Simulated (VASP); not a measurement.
Data:

```yaml
crystal:
  lattice:
    - [1.80351, -7.21642, 0.00000]
    - [1.80351, 7.21642, 0.00000]
    - [0.00000, 0.00000, 3.60884]
  atoms:
    - { symbol: Hf, position: [0.89426, 0.10574, 0.25000] }
    - { symbol: Hf, position: [0.10574, 0.89426, 0.75000] }
    - { symbol: Si, position: [0.25021, 0.74979, 0.25000] }
    - { symbol: Si, position: [0.74979, 0.25021, 0.75000] }
    - { symbol: Si, position: [0.44717, 0.55283, 0.75000] }
    - { symbol: Si, position: [0.55283, 0.44717, 0.25000] }
```

All values below come from PBE GGA, VASP's PBE PAW potentials (set 64) (plane waves; VASP). Run with 300 eV cut-off, 7×7×7 Γ-centred mesh, Fermi-Dirac smearing of 0.14 eV, potentials Hf_pv Si.

At this cut-off the stress carries a Pulay error, which pulls relaxed volumes low.

Problem. Give the stress tensor in GPa (positive for a compressed cell).

Solution. 
```
7.56  0.00  0.00
0.00  6.04  0.00
0.00  0.00  7.24
```
The pressure is its mean diagonal, 6.95 GPa.

The structure comes from a computed database's HfSi2 entry (Cmcm); how it stands against other phases isn't given here. The cell was not relaxed at this level.
